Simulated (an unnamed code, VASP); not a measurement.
# Cross-check of In2O between VASP and the unnamed code, part 2 of 2

One calculation is typed for both programs; each brings its own data sets. How far apart do they land? The cell is generated by rule, not measured, and may not be a known phase. The cell is taken from a series of runs on this material, whose earlier steps may have relaxed, scaled, displaced or heated it; both programs get it as it stands.

VASP 6.6.1 and the unnamed code.

So far: Starting point; the unnamed code: zone-centre phonons, PBE with D4.

### 3. VASP: zone-centre phonons, PBE with D4

Level of this step: PBE with D4; plane waves and PAW (In_d, O); invented cell (VASP).

The same cell, functional, mesh and smearing now go to VASP, with its own data sets.

Lines of VASP's logs that name or quote its potential files are left out.

File INCAR:

```
SYSTEM = In2O
PREC = Accurate
ENCUT = 600
EDIFF = 1E-08
NELM = 120
ISMEAR = 1
SIGMA = 0.2
LREAL = .FALSE.
ALGO = Normal
GGA = PE
IVDW = 13
NBANDS = 22
LORBIT = 11
LWAVE = .FALSE.
LCHARG = .FALSE.
ISIF = 2
IBRION = 6
NFREE = 2
POTIM = 0.015
NSW = 1
LASPH = .TRUE.
GGA_COMPAT = .FALSE.
KPAR = 2
```

File POSCAR:

```
In2O
1.0
    0.0000000000      3.1691648939      3.1691648939
    3.1691648939      0.0000000000      3.1691648939
    3.1691648939      3.1691648939      0.0000000000
In O
2 1
Direct
    0.2500000000      0.2500000000      0.2500000000
    0.7500000000      0.7500000000      0.7500000000
    0.0000000000      0.0000000000      0.0000000000
```

File KPOINTS:

```
Automatic mesh
0
Gamma
12 12 12
0 0 0
```

PAW data sets: In_d and O (PBE family, release 64).

Started as:

```sh
> mpirun -np 2 vasp_std
```

Numbers of over 12 decimals in the logs are rounded to 6 here.

The log of the run:

```text
[banner, memory and clock lines left out]
running    2 mpi-ranks, on    1 nodes
 distrk:  each k-point on    1 cores,    2 groups
 distr:  one band on    1 cores,    1 groups

 POSCAR found type information on POSCAR InO
 POSCAR found :  2 types and       3 ions
 LDA part: xc-table for (Slater+PW92), standard interpolation
 POSCAR, INCAR and KPOINTS ok, starting setup
 FFT: planning ... GRIDC
 FFT: planning ... GRID_SOFT
 FFT: planning ... GRID
 WAVECAR not read
 entering main loop
       N       E                     dE             d eps       ncg     rms          rms(c)
DAV:   1     0.287016678867E+03    0.28702E+03   -0.16763E+04  3168   0.214E+03
DAV:   2     0.215379527964E+02   -0.26548E+03   -0.25264E+03  3198   0.448E+02
DAV:   3    -0.119869771243E+02   -0.33525E+02   -0.30884E+02  4146   0.154E+02
DAV:   4    -0.133759143475E+02   -0.13889E+01   -0.13833E+01  3578   0.319E+01
DAV:   5    -0.134242664428E+02   -0.48352E-01   -0.48340E-01  4770   0.576E+00    0.989E+00
DAV:   6    -0.117845990357E+02    0.16397E+01   -0.13940E+01  4726   0.301E+01    0.103E+01
DAV:   7    -0.106656568486E+02    0.11189E+01   -0.24578E+00  4966   0.161E+01    0.243E+00
DAV:   8    -0.106235472151E+02    0.42110E-01   -0.48375E-01  3262   0.398E+00    0.923E-01
DAV:   9    -0.105953658622E+02    0.28181E-01   -0.42357E-02  4836   0.202E+00    0.734E-01
DAV:  10    -0.105924390027E+02    0.29269E-02   -0.33334E-02  4842   0.156E+00    0.421E-01
DAV:  11    -0.105897920577E+02    0.26469E-02   -0.72904E-03  4854   0.817E-01    0.166E-01
DAV:  12    -0.105894826347E+02    0.30942E-03   -0.10311E-03  3796   0.242E-01    0.765E-02
DAV:  13    -0.105894415488E+02    0.41086E-04   -0.28538E-04  4302   0.979E-02    0.259E-02
DAV:  14    -0.105894439143E+02   -0.23656E-05   -0.13742E-05  3790   0.296E-02    0.167E-02
DAV:  15    -0.105894440429E+02   -0.12853E-06   -0.16079E-06  4206   0.821E-03    0.559E-03
DAV:  16    -0.105894437172E+02    0.32569E-06   -0.99250E-07  4628   0.798E-03    0.535E-03
DAV:  17    -0.105894437718E+02   -0.54638E-07   -0.14454E-07  3536   0.237E-03    0.197E-03
DAV:  18    -0.105894437920E+02   -0.20167E-07   -0.69534E-08  4094   0.178E-03    0.795E-04
DAV:  19    -0.105894437740E+02    0.18035E-07   -0.89134E-09  2314   0.104E-03    0.274E-04
DAV:  20    -0.105894437858E+02   -0.11804E-07   -0.32721E-09  1758   0.447E-04    0.122E-04
DAV:  21    -0.105894437866E+02   -0.83946E-09   -0.71846E-10  1686   0.217E-04
   1 F= -.11416695E+02 E0= -.11417472E+02  d E =0.233170E-02
[...]
2 F= -.11416456E+02 E0= -.11417235E+02  d E =0.233758E-02
[...]
3 F= -.11416456E+02 E0= -.11417235E+02  d E =0.233748E-02
[...]
4 F= -.11416768E+02 E0= -.11417546E+02  d E =0.233534E-02
 Finite differences progress:
  Degree of freedom:   2/  2
  Displacement:        1/  2
  Total:               3/  4
 bond charge predicted
       N       E                     dE             d eps       ncg     rms          rms(c)
DAV:   1    -0.105848217489E+02    0.47077E-02   -0.36219E+00  7208   0.914E+00    0.180E-01
DAV:   2    -0.105897063279E+02   -0.48846E-02   -0.52350E-02  7208   0.139E+00    0.838E-02
DAV:   3    -0.105896056458E+02    0.10068E-03   -0.99385E-04  9542   0.230E-01    0.532E-02
DAV:   4    -0.105895329654E+02    0.72680E-04   -0.18280E-04  9922   0.110E-01    0.284E-02
DAV:   5    -0.105895280067E+02    0.49587E-05   -0.72509E-05  8958   0.600E-02    0.120E-02
DAV:   6    -0.105895293773E+02   -0.13706E-05   -0.11205E-05  7778   0.261E-02    0.635E-03
DAV:   7    -0.105895294331E+02   -0.55808E-07   -0.93286E-07 10158   0.749E-03    0.216E-03
DAV:   8    -0.105895294280E+02    0.50536E-08   -0.18281E-07  7866   0.330E-03    0.732E-04
DAV:   9    -0.105895294379E+02   -0.99030E-08   -0.16219E-08  6172   0.112E-03
   5 F= -.11416768E+02 E0= -.11417546E+02  d E =0.233534E-02
 Finite differences progress:
  Degree of freedom:   2/  2
  Displacement:        2/  2
  Total:               4/  4
```

Parts of OUTCAR (step 3):

```text
ion  position               nearest neighbor table
   1  0.250  0.250  0.250-   3 2.74   3 2.74   3 2.74   3 2.74   2 3.17   2 3.17   2 3.17   2 3.17
                             2 3.17   2 3.17
   2  0.750  0.750  0.750-   3 2.74   3 2.74   3 2.74   3 2.74   1 3.17   1 3.17   1 3.17   1 3.17
                             1 3.17   1 3.17
   3  0.000  0.000  0.000-   2 2.74   2 2.74   2 2.74   1 2.74   2 2.74   1 2.74   1 2.74   1 2.74

  LATTYP: Found a face centered cubic cell.
 ALAT       =     6.3383297878

 Subroutine GETGRP returns: Found 48 space group operations
 (whereof 48 operations were pure point group operations)

The static configuration has the point symmetry O_h .

 Found     72 irreducible k-points:

   k-points           NKPTS =     72   k-points in BZ     NKDIM =     72   number of bands    NBANDS=     22

   dimension x,y,z NGX =    36 NGY =   36 NGZ =   36
   dimension x,y,z NGXF=    72 NGYF=   72 NGZF=   72

   ENCUT  =  600.0 eV  44.10 Ry    6.64 a.u.   8.95  8.95  8.95*2*pi/ulx,y,z

   NELECT =      32.0000    total number of electrons

 k-points in reciprocal lattice and weights: Automatic mesh
   0.00000000  0.00000000  0.00000000       0.001
   0.08333333  0.00000000  0.00000000       0.005
   0.16666667  0.00000000  0.00000000       0.005
   0.25000000  0.00000000  0.00000000       0.005
   0.33333333  0.00000000  0.00000000       0.005
   0.41666667  0.00000000  0.00000000       0.005
   0.50000000  0.00000000  0.00000000       0.002
   0.08333333  0.08333333  0.00000000       0.003
   0.16666667  0.08333333  0.00000000       0.014
[...]
-0.33333333  0.50000000  0.16666667       0.007
  -0.25000000  0.50000000  0.25000000       0.003

 average (electrostatic) potential at core
       1 -94.9907       2 -94.9907       3 -68.8431

 E-fermi :   6.1089

 k-point     1 :       0.0000    0.0000    0.0000
  band No.  band energies     occupation
    ...
     11      -7.8437      2.00000
     12      -0.8314      2.00000
     13       3.6159      2.00000
     14       3.6159      2.00000
     15       3.6166      2.00000
     16       7.9329     -0.00000
     17       8.0507     -0.00000
     18       8.0512     -0.00000
     19       8.0512     -0.00000
     20      12.9102      0.00000
    ...

 k-point     2 :       0.0833    0.0000    0.0000
  band No.  band energies     occupation
    ...
     11      -7.8568      2.00000
     12      -0.8147      2.00000
     13       3.5840      2.00000
     14       3.5875      2.00000
     15       3.5924      2.00000
     16       6.8740     -0.00000
     17       8.1259     -0.00000
     18       8.1263     -0.00000
     19       9.1752     -0.00000
     20      12.6518      0.00000
    ...

 k-point     3 :       0.1667    0.0000    0.0000
  band No.  band energies     occupation
    ...
     12      -0.7627      2.00000
     13       3.4203      2.00000
     14       3.5144      2.00000
     15       3.5156      2.00000
     16       6.0702      1.32111
     17       8.3235     -0.00000
     18       8.3238     -0.00000
     19      10.0782     -0.00000
     20      12.1805      0.00000
     21      12.1808      0.00000
    ...

  DFT-D4 for vdW energy calculation

  Edisp (eV):   -0.82724

  Total      -0.01418    -0.01428    -0.01428     0.00000    -0.00000    -0.00000
  in kB      -0.35697    -0.35936    -0.35936     0.00000    -0.00000    -0.00000
  external pressure =       -0.36 kB  Pullay stress =        0.00 kB

  energy-cutoff  :      600.00
  volume of cell :       63.66
      direct lattice vectors                 reciprocal lattice vectors
     0.000000000  3.169164894  3.169164894    -0.157770270  0.157770270  0.157770270
     3.169164894  0.000000000  3.169164894     0.157770270 -0.157770270  0.157770270
     3.169164894  3.169164894  0.000000000     0.157770270  0.157770270 -0.157770270

 POSITION                                       TOTAL-FORCE (eV/Angst)
 -----------------------------------------------------------------------------------
      1.58458      1.58458      1.58458         0.004963      0.000000      0.000000
      4.75375      4.75375      4.75375         0.004963      0.000000      0.000000
     -0.01500      0.00000      0.00000        -0.009925      0.000000      0.000000
 -----------------------------------------------------------------------------------
    total drift:                                0.000270     -0.000000     -0.000000

  FREE ENERGIE OF THE ION-ELECTRON SYSTEM (eV)
  ---------------------------------------------------
  free  energy   TOTEN  =       -11.4167680348 eV

  energy  without entropy=      -11.4191033704  energy(sigma->0) =      -11.41754648

 Eigenvectors and eigenvalues of the dynamical matrix
 ----------------------------------------------------

   1 f  =    3.114982 THz    19.572007 2PiTHz  103.904606 cm-1    12.882523 meV
             X         Y         Z           dx          dy          dz
      1.584582  1.584582  1.584582     0.246671    0.624084   -0.222874
      4.753747  4.753747  4.753747    -0.246671   -0.624084    0.222874
      0.000000  0.000000  0.000000     0.000000   -0.000000    0.000000

   2 f  =    3.114982 THz    19.572007 2PiTHz  103.904606 cm-1    12.882523 meV
             X         Y         Z           dx          dy          dz
      1.584582  1.584582  1.584582     0.638441   -0.160063    0.258405
      4.753747  4.753747  4.753747    -0.638441    0.160063   -0.258405
      0.000000  0.000000  0.000000     0.000000    0.000000    0.000000

   3 f  =    3.114982 THz    19.572007 2PiTHz  103.904606 cm-1    12.882523 meV
             X         Y         Z           dx          dy          dz
      1.584582  1.584582  1.584582     0.177615   -0.291374   -0.619317
      4.753747  4.753747  4.753747    -0.177615    0.291374    0.619317
      0.000000  0.000000  0.000000     0.000000   -0.000000    0.000000

   4 f  =    0.002397 THz     0.015062 2PiTHz    0.079960 cm-1     0.009914 meV
             X         Y         Z           dx          dy          dz
      1.584582  1.584582  1.584582    -0.000000    0.683821    0.000000
      4.753747  4.753747  4.753747     0.000000    0.683821   -0.000000
      0.000000  0.000000  0.000000     0.000000    0.254512    0.000000

   5 f  =    0.002397 THz     0.015062 2PiTHz    0.079960 cm-1     0.009914 meV
             X         Y         Z           dx          dy          dz
      1.584582  1.584582  1.584582     0.000000    0.000000   -0.683821
      4.753747  4.753747  4.753747     0.000000    0.000000   -0.683821
      0.000000  0.000000  0.000000     0.000000    0.000000   -0.254512

   6 f  =    0.002397 THz     0.015062 2PiTHz    0.079960 cm-1     0.009914 meV
             X         Y         Z           dx          dy          dz
      1.584582  1.584582  1.584582    -0.683821    0.000000    0.000000
      4.753747  4.753747  4.753747    -0.683821    0.000000    0.000000
      0.000000  0.000000  0.000000    -0.254512    0.000000    0.000000

   7 f/i=    3.285496 THz    20.643382 2PiTHz  109.592362 cm-1    13.587715 meV
             X         Y         Z           dx          dy          dz
      1.584582  1.584582  1.584582     0.000000   -0.179967    0.000000
      4.753747  4.753747  4.753747     0.000000   -0.179967    0.000000
      0.000000  0.000000  0.000000     0.000000    0.967070    0.000000

   8 f/i=    3.285496 THz    20.643382 2PiTHz  109.592362 cm-1    13.587715 meV
             X         Y         Z           dx          dy          dz
      1.584582  1.584582  1.584582     0.000000    0.000000   -0.179967
      4.753747  4.753747  4.753747     0.000000    0.000000   -0.179967
      0.000000  0.000000  0.000000     0.000000    0.000000    0.967070

   9 f/i=    3.285496 THz    20.643382 2PiTHz  109.592362 cm-1    13.587715 meV
             X         Y         Z           dx          dy          dz
      1.584582  1.584582  1.584582    -0.179967    0.000000    0.000000
      4.753747  4.753747  4.753747    -0.179967    0.000000    0.000000
      0.000000  0.000000  0.000000     0.967070    0.000000    0.000000

 ELASTIC MODULI CONTR FROM IONIC RELAXATION (kBar)
 Direction    XX          YY          ZZ          XY          YZ          ZX
 --------------------------------------------------------------------------------
 XX          -0.0000     -0.0000     -0.0000     -0.0000     -0.0000     -0.0000
 YY          -0.0000     -0.0000      0.0000      0.0000     -0.0000     -0.0000
 ZZ          -0.0000      0.0000     -0.0000     -0.0000     -0.0000      0.0000
 XY          -0.0000      0.0000     -0.0000     -2.5243     -0.0000      0.0000
 YZ          -0.0000     -0.0000     -0.0000     -0.0000     -2.5243     -0.0000
 ZX          -0.0000     -0.0000      0.0000      0.0000     -0.0000     -2.5243
 --------------------------------------------------------------------------------

 total charge
# of ion       s       p       d       tot
------------------------------------------
    1        1.076   0.355   9.857  11.288
    2        1.076   0.355   9.857  11.288
    3        1.605   3.209   0.000   4.814
--------------------------------------------------
tot          3.758   3.919  19.714  27.390

[... 3 further parts left out ...]
```

Levels, forces or a CONTCAR printed for this step are those of its last displaced cell, not of the structure at rest.

### 4. Differences

Known differences besides the potentials themselves: the cutoff is 420 eV in the unnamed code and 600 eV in VASP; the unnamed code takes the dispersion share of the force constants at frozen C6 weights, VASP differentiates the full forces; VASP uses finite displacements, the unnamed code perturbation theory. Total energies have different zeros and are not compared.

The two programs side by side:

```csv
quantity,unnamed code,VASP,difference
"optical mode 1 to 3 (imaginary, printed as negative) (cm⁻¹)",-119.1,-109.6,-9.5
optical mode 4 to 6 (cm⁻¹),103.0,103.9,-0.84 %
```

Modes are paired by rising frequency, not by their patterns, so a pair may set unlike modes beside each other; they are those without the splitting of longitudinal modes.

### 5. Outcome

* r.m.s. difference of the optical zone-centre modes, each program's sorted by frequency (zone-centre phonons, PBE with D4): 6.8 cm⁻¹
* difference in optical mode 4 to 6 (zone-centre phonons, PBE with D4): -0.8 %

What this shows: The r.m.s. difference of the optical zone-centre modes, each program's sorted by frequency is 6.8 cm⁻¹ (zone-centre phonons, PBE with D4). Among the rows given in per cent, the largest difference of the zone-centre phonons, PBE with D4 pair is in optical mode 4 to 6, -0.8 %. What causes the difference of the zone-centre phonons, PBE with D4 pair stays open here. Such differences can come from data sets, numerical settings and the points named under the comparisons, not from the functional's error against experiment.

[Lines on the potential files, build, host, timing and source positions are cut from VASP's logs without a mark.]

[Logs are printed without paths, hosts, clocks, repeated set-up lines and the standing remarks that a program may print on its own settings, such as how far it seeks lower states.]

[Hosts, paths, dates, database ids (printed as entryN), source tags and the programs' standing remarks are cut or masked in the printed files.]

[VASP runs that did not converge can be left out without a line of their own.]
